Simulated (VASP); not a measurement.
# MnCoO4 (P2/c) in VASP: single point with PBE+U

Aim: the single point of MnCoO4 with PBE+U.

Program: VASP 6.6.1. These are calculated values, not measurements. Logs are shortened: lines on timing, memory, paths and dates and some standing lists are left out, and cuts for length are marked.

## 1. The cell of the first run

Symmetry: P2/c, No. 13, monoclinic system. The conventional cell has a = 4.568 Å, b = 5.523 Å, c = 4.918 Å, α = 90.00°, β = 90.06°, γ = 90.00°. Co (site symmetry 2) has 6 O at 1.89 to 2.08 Å within 2.5 Å. Within 2.4 Å of Mn (site symmetry 2) lie 6 O at 1.83 to 2.13 Å. O (site symmetry 1) has 1 Co at 1.89 Å and 2 Mn at 1.98 to 2.13 Å within 2.5 Å. O (site symmetry 1) has 1 Mn at 1.83 Å and 2 Co at 1.98 to 2.08 Å within 2.4 Å.

## 2. Single point, PBE+U, collinear spin, ferrimagnetic start

Input file INCAR:

```
SYSTEM = MnCoO4
PREC     = Accurate       ! precision mode
ENCUT    = 520            ! plane-wave cutoff, eV
EDIFF    = 1E-7           ! SCF threshold, eV
ISMEAR   = -1             ! smearing method
SIGMA    = 0.1            ! smearing width, eV
LREAL    = .FALSE.        ! projectors in reciprocal space
LASPH    = .TRUE.         ! aspherical terms in the spheres
NELM     = 150            ! most SCF steps
ALGO     = Normal         ! electronic algorithm
ISIF     = 2              ! what is computed and relaxed
LWAVE    = .FALSE.        ! write WAVECAR
LCHARG   = .FALSE.        ! write CHGCAR
ISPIN    = 2              ! spin polarisation
MAGMOM   = 3 3 -4.5 -4.5 0 0 0 0 0 0 0 0 ! initial moments
LORBIT   = 11             ! projections on sites
LMAXMIX  = 4              ! l up to which the mixer works
LDAU     = .TRUE.         ! DFT+U
LDAUTYPE = 2            
LDAUL    = 2 2 -1         ! shell
LDAUU    = 3.92 3.2 0     ! U, eV
LDAUJ    = 0 0 0        
LDAUPRINT= 1            
GGA      = PE             ! functional
NBANDS   = 62             ! bands
```

Input file KPOINTS:

```
Automatic mesh
0
Gamma
  4 3 4
  0 0.5 0.5
```

Input file POSCAR:

```
MnCoO4
1.0
    4.9175778800      0.0000000000      0.0000000000
    0.0000000000      5.5234091900      0.0000000000
   -0.0047877400      0.0000000000      4.5678706400
Co Mn O
2 2 8
Direct
    0.2500000000      0.6687000000      0.5000000000
    0.7500000000      0.3313000000      0.5000000000
    0.2500000000      0.1824000000      0.0000000000
    0.7500000000      0.8176000000      0.0000000000
    0.9190000000      0.1160000000      0.7670000000
    0.5810000000      0.1160000000      0.2330000000
    0.0810000000      0.8840000000      0.2330000000
    0.4190000000      0.8840000000      0.7670000000
    0.4180000000      0.3840000000      0.7380000000
    0.0820000000      0.3840000000      0.2620000000
    0.5820000000      0.6160000000      0.2620000000
    0.9180000000      0.6160000000      0.7380000000
```

Potentials or basis: VASP PAW PBE potentials, release 64 (Co, Mn_pv, O).

Launch:

```bash
$ cat potpaw_PBE.64/Co/POTCAR potpaw_PBE.64/Mn_pv/POTCAR potpaw_PBE.64/O/POTCAR > POTCAR
$ mpirun -np 1 vasp_std > vasp.out
```

OUTCAR:

```text
SYSTEM = MnCoO4
   PREC = Accurate
   ENCUT = 520
   EDIFF = 1E-7
   ISMEAR = -1
   LREAL = .FALSE.
   LASPH = .TRUE.
   NELM = 150
   ISIF = 2
   ISPIN = 2
   LORBIT = 11
   GGA = PE

 ion  position               nearest neighbor table
   1  0.250  0.669  0.500-   7 1.89   8 1.89  11 1.98  12 1.98   9 2.08  10 2.08   2 3.09   2 3.09

   2  0.750  0.331  0.500-   5 1.89   6 1.89   9 1.98  10 1.98  11 2.08  12 2.08   1 3.09   1 3.09

   3  0.250  0.182  0.000-   9 1.83  10 1.83   5 1.98   6 1.98   7 2.13   8 2.13
   4  0.750  0.818  0.000-  11 1.83  12 1.83   7 1.98   8 1.98   5 2.13   6 2.13
   5  0.919  0.116  0.767-   2 1.89   3 1.98   4 2.13
   6  0.581  0.116  0.233-   2 1.89   3 1.98   4 2.13
   7  0.081  0.884  0.233-   1 1.89   4 1.98   3 2.13
   8  0.419  0.884  0.767-   1 1.89   4 1.98   3 2.13
   9  0.418  0.384  0.738-   3 1.83   2 1.98   1 2.08
  10  0.082  0.384  0.262-   3 1.83   2 1.98   1 2.08
  11  0.582  0.616  0.262-   4 1.83   1 1.98   2 2.08
  12  0.918  0.616  0.738-   4 1.83   1 1.98   2 2.08

  LATTYP: Found a simple monoclinic cell.
 ALAT       =     4.5678731491
 B/A-ratio  =     1.2091862032
 C/A-ratio  =     1.0765574523
 COS(beta)  =    -0.0010481333

  Lattice vectors:

 A1 = (  -0.0047877400,   0.0000000000,   4.5678706400)
 A2 = (   0.0000000000,  -5.5234091900,   0.0000000000)
 A3 = (   4.9175778800,   0.0000000000,   0.0000000000)

Analysis of symmetry for initial positions (statically):
=====================================================================
 Subroutine PRICEL returns:
 Original cell was already a primitive cell.

 Routine SETGRP: Setting up the symmetry group for a
 simple monoclinic supercell.

 Subroutine GETGRP returns: Found  4 space group operations
 (whereof  2 operations were pure point group operations)
 out of a pool of  4 trial point group operations.

The static configuration has the point symmetry S_2 .
 The point group associated with its full space group is C_2h.

Analysis of symmetry for dynamics (positions and initial velocities):
=====================================================================
 Subroutine PRICEL returns:
 Original cell was already a primitive cell.

 Routine SETGRP: Setting up the symmetry group for a
 simple monoclinic supercell.

 Subroutine GETGRP returns: Found  4 space group operations
 (whereof  2 operations were pure point group operations)
 out of a pool of  4 trial point group operations.

The dynamic configuration has the point symmetry S_2 .
 The point group associated with its full space group is C_2h.

Analysis of structural, dynamic, and magnetic symmetry:
=====================================================================
 Subroutine PRICEL returns:
 Original cell was already a primitive cell.

 Routine SETGRP: Setting up the symmetry group for a
 simple monoclinic supercell.

 Subroutine GETGRP returns: Found  4 space group operations
 (whereof  2 operations were pure point group operations)
 out of a pool of  4 trial point group operations.

The overall configuration has the point symmetry S_2 .
 The point group associated with its full space group is C_2h.

 Subroutine INISYM returns: Found  4 space group operations
 (whereof  2 operations are pure point group operations),
 and found     1 'primitive' translations

----------------------------------------------------------------------------------------
[... 130 lines left out ...]
   angular momentum for each species LDAUL =     2    2   -1
   U (eV)           for each species LDAUU =   3.9  3.2  0.0
   J (eV)           for each species LDAUJ =   0.0  0.0  0.0
   GGA     = PE    functional components
   LHFCALC =     F    Hartree Fock is set to
   AEXX    =    0.0000 exact exchange contribution
   IVDW    =     0    specifies the selected vdW correction
   LEPSILON=     F    determine dielectric tensor
   LRPA    =     F    only Hartree local field effects (RPA)
 spin polarized calculation
  energy-cutoff  :      520.00
  volume of cell :      124.07
 maximum number of plane-waves:      3355
 NGX is ok and might be reduce to    40
   NGX = 19   NGY = 21   NGZ = 17

 number of electron      92.0000000 magnetization      -3.0000000

atom =   1  type =  1  l = 2

 onsite density matrix

spin component  1
[... 116 lines left out ...]
  o =  0.1020  v = -0.8245 -0.5659 -0.0000  0.0000 -0.0000  0.0000  0.0000  0.0000  0.0000  0.0000      0.0000  0.0000  0.0000  0.0000  0.0000  0.0000  0.0000  0.0000  0.0000  0.0000
  o =  0.1065  v =  0.0000  0.0000  0.8377  0.3640 -0.4073  0.0000  0.0000  0.0000  0.0000  0.0000      0.0000  0.0000  0.0000  0.0000  0.0000  0.0000  0.0000  0.0000  0.0000  0.0000
  o =  0.1258  v =  0.0000 -0.0000  0.5291 -0.3556  0.7705  0.0000  0.0000  0.0000  0.0000  0.0000      0.0000  0.0000  0.0000  0.0000  0.0000  0.0000  0.0000  0.0000  0.0000  0.0000
  o =  0.3006  v =  0.0000  0.0000 -0.1356  0.8609  0.4904  0.0000  0.0000  0.0000  0.0000  0.0000      0.0000  0.0000  0.0000  0.0000  0.0000  0.0000  0.0000  0.0000  0.0000  0.0000
  o =  0.3058  v =  0.5659 -0.8245 -0.0000  0.0000 -0.0000  0.0000  0.0000  0.0000  0.0000  0.0000      0.0000  0.0000  0.0000  0.0000  0.0000  0.0000  0.0000  0.0000  0.0000  0.0000
  o =  0.5474  v =  0.0000  0.0000  0.0000  0.0000  0.0000 -0.5648  0.8252 -0.0000  0.0000  0.0000      0.0000  0.0000  0.0000  0.0000  0.0000  0.0000  0.0000  0.0000  0.0000  0.0000
  o =  0.5495  v =  0.0000  0.0000  0.0000  0.0000  0.0000  0.0000  0.0000  0.1048 -0.8427 -0.5280      0.0000  0.0000  0.0000  0.0000  0.0000  0.0000  0.0000  0.0000  0.0000  0.0000
  o =  0.9031  v =  0.0000  0.0000  0.0000  0.0000  0.0000  0.0000 -0.0000  0.9931  0.0607  0.1002      0.0000  0.0000  0.0000  0.0000  0.0000  0.0000  0.0000  0.0000  0.0000  0.0000
  o =  0.9372  v =  0.0000  0.0000  0.0000  0.0000  0.0000 -0.8252 -0.5648  0.0000 -0.0000 -0.0000      0.0000  0.0000  0.0000  0.0000  0.0000  0.0000  0.0000  0.0000  0.0000  0.0000
  o =  0.9410  v =  0.0000  0.0000  0.0000  0.0000  0.0000  0.0000  0.0000  0.0524  0.5349 -0.8433      0.0000  0.0000  0.0000  0.0000  0.0000  0.0000  0.0000  0.0000  0.0000  0.0000

 number of electron      92.0000020 magnetization       3.7691868

 Free energy of the ion-electron system (eV)
  ---------------------------------------------------
  ext. energy  EPLUGINS =         0.00000000
  ---------------------------------------------------
  free energy    TOTEN  =       -74.82481567 eV

  energy without entropy =      -74.60324128  energy(sigma->0) =      -74.71402848

 E-fermi :   3.6476     XC(G=0): -11.3481

 val. band max:        3.6240055465   @ k =   0.5000   0.1667   0.1250
 cond. band min:       3.6484507619   @ k =   0.0000   0.5000   0.1250
 fundamental gap:      0.0244452154
 Fermi energy:         3.6475821092

 spin component 1

 k-point     1 :       0.0000    0.1667    0.1250
  band No.  band energies     occupation
      1     -43.6651      1.00000
      2     -43.6651      1.00000
      3     -43.4909      1.00000
      4     -43.4749      1.00000
      5     -43.4401      1.00000
      6     -43.4275      1.00000
[... 965 lines left out ...]
     57       7.2470      0.00000
     58       7.5025      0.00000
 Fermi energy:         3.6475821092

 spin component 2

 k-point     1 :       0.0000    0.1667    0.1250
  band No.  band energies     occupation
      1     -46.8590      1.00000
      2     -46.8559      1.00000
      3     -46.8181      1.00000
      4     -46.8078      1.00000
      5     -46.8019      1.00000
      6     -46.7977      1.00000
[... 965 lines left out ...]
     57       7.1175      0.00000
     58       7.2696      0.00000
 [bands above 58 left out]

------------------------ aborting loop because EDIFF is reached ----------------------------------------

  FORCE on cell =-STRESS in cart. coord.  units (eV):
  Direction    XX          YY          ZZ          XY          YZ          ZX
  --------------------------------------------------------------------------------------
  -------------------------------------------------------------------------------------
  Total       -7.1786547     -4.9327003     -8.4478099      0.0000000      0.0000000      0.4209915
  in kB      -92.7003526    -63.6975978   -109.0893752      0.0000000      0.0000000      5.4364028
  external PRESSURE =     -88.4957752 kB  Pullay stress =       0.0000000 kB

 VOLUME and BASIS-vectors are now :
 -----------------------------------------------------------------------------
  energy-cutoff  :      520.00
  volume of cell :      124.07
      direct lattice vectors                 reciprocal lattice vectors
     4.917577880  0.000000000  0.000000000     0.203352143  0.000000000  0.000213140
     0.000000000  5.523409190  0.000000000     0.000000000  0.181047604  0.000000000
    -0.004787740  0.000000000  4.567870640     0.000000000  0.000000000  0.218920385

 POSITION                                       TOTAL-FORCE (eV/Angst)
 -----------------------------------------------------------------------------------
      1.22700      3.69350      2.28394        -0.000000     -0.111043     -0.000000
      3.68579      1.82991      2.28394        -0.000000      0.111043     -0.000000
      1.22939      1.00747      0.00000        -0.000000     -2.148369     -0.000000
      3.68818      4.51594      0.00000        -0.000000      2.148369     -0.000000
      4.51558      0.64072      3.50356         0.398610     -0.324033      0.760285
      2.85600      0.64072      1.06431        -0.398610     -0.324033     -0.760285
      0.39721      4.88269      1.06431        -0.398610      0.324033     -0.760285
      2.05679      4.88269      3.50356         0.398610      0.324033      0.760285
      2.05201      2.12099      3.37109        -0.263790      0.000869     -0.041728
      0.40199      2.12099      1.19678         0.263790      0.000869      0.041728
      2.86078      3.40242      1.19678         0.263790     -0.000869      0.041728
      4.51080      3.40242      3.37109        -0.263790     -0.000869     -0.041728
 -----------------------------------------------------------------------------------
    total drift:                               -0.000000      0.000000     -0.000000

  FREE ENERGIE OF THE ION-ELECTRON SYSTEM (eV)
  ---------------------------------------------------
  free  energy   TOTEN  =       -74.8248156712 eV

  energy  without entropy=      -74.6032412839  energy(sigma->0) =      -74.71402848

 total charge

# of ion       s       p       d       tot
------------------------------------------
    1        0.380   0.541   6.970   7.891
    2        0.380   0.541   6.970   7.891
    3        0.325   6.378   4.790  11.493
    4        0.325   6.378   4.790  11.493
    5        1.577   3.348   0.000   4.925
    6        1.577   3.348   0.000   4.925
    7        1.577   3.348   0.000   4.925
    8        1.577   3.348   0.000   4.925
    9        1.578   3.369   0.000   4.948
   10        1.578   3.369   0.000   4.948
   11        1.578   3.369   0.000   4.948
   12        1.578   3.369   0.000   4.948
--------------------------------------------------
tot         14.031  40.709  23.520  78.261

 magnetization (x)

# of ion       s       p       d       tot
------------------------------------------
    1       -0.000   0.011   3.007   3.018
    2       -0.000   0.011   3.007   3.018
    3       -0.018  -0.020  -2.936  -2.974
    4       -0.018  -0.020  -2.936  -2.974
    5        0.010   0.416   0.000   0.426
    6        0.010   0.416   0.000   0.426
    7        0.010   0.416   0.000   0.426
    8        0.010   0.416   0.000   0.426
    9        0.015   0.385   0.000   0.399
   10        0.015   0.385   0.000   0.399
   11        0.015   0.385   0.000   0.399
   12        0.015   0.385   0.000   0.399
--------------------------------------------------
tot          0.065   3.181   0.143   3.389
```

Wall time 12 min (1 thread of Intel Xeon Platinum 8259CL at 2.50GHz (Skylake/Cascade Lake), shared host); peak memory 0.39 GiB.

What came out:

```
Free energy                                           : -74.8248 eV
Pressure                                              : -8.8 GPa
Largest force                                         : 2.148 eV/Å
Net moment                                            : 3.77 μB per cell
Site moments                                          : Co +3.02; Mn -2.97; O +0.43, +0.40 (each value once) μB
Valence electrons inside the program's atomic spheres : Co 7.89; Mn 11.49; O 4.92, 4.95 (each value once)
```

Forces in eV/Å, atoms in the order of the input:
```
Co   0.000 -0.111  0.000
Co   0.000  0.111  0.000
Mn   0.000 -2.148  0.000
Mn   0.000  2.148  0.000
O    0.399 -0.324  0.760
O   -0.399 -0.324 -0.760
O   -0.399  0.324 -0.760
O    0.399  0.324  0.760
O   -0.264  0.001 -0.042
O    0.264  0.001  0.042
O    0.264 -0.001  0.042
O   -0.264 -0.001 -0.042
```

Eigenvalues of the final occupation matrices:
```
    site  spin  trace               eigenvalues
site 1 d     1   5.00  0.98 0.98 0.98 1.03 1.03
site 1 d     2   1.99  0.18 0.31 0.31 0.59 0.60
site 2 d     1   5.00  0.98 0.98 0.98 1.03 1.03
site 2 d     2   1.99  0.18 0.31 0.31 0.59 0.60
site 3 d     1   0.94  0.10 0.11 0.13 0.30 0.31
site 3 d     2   3.88  0.55 0.55 0.90 0.94 0.94
site 4 d     1   0.94  0.10 0.11 0.13 0.30 0.31
site 4 d     2   3.88  0.55 0.55 0.90 0.94 0.94
```

Caveat: the k points lie up to 0.38 Å⁻¹ apart; forces of over 1 eV/Å act on the atoms, so gaps and moduli don't describe the material at rest. The state reached can hang on the start; a lower one may exist.
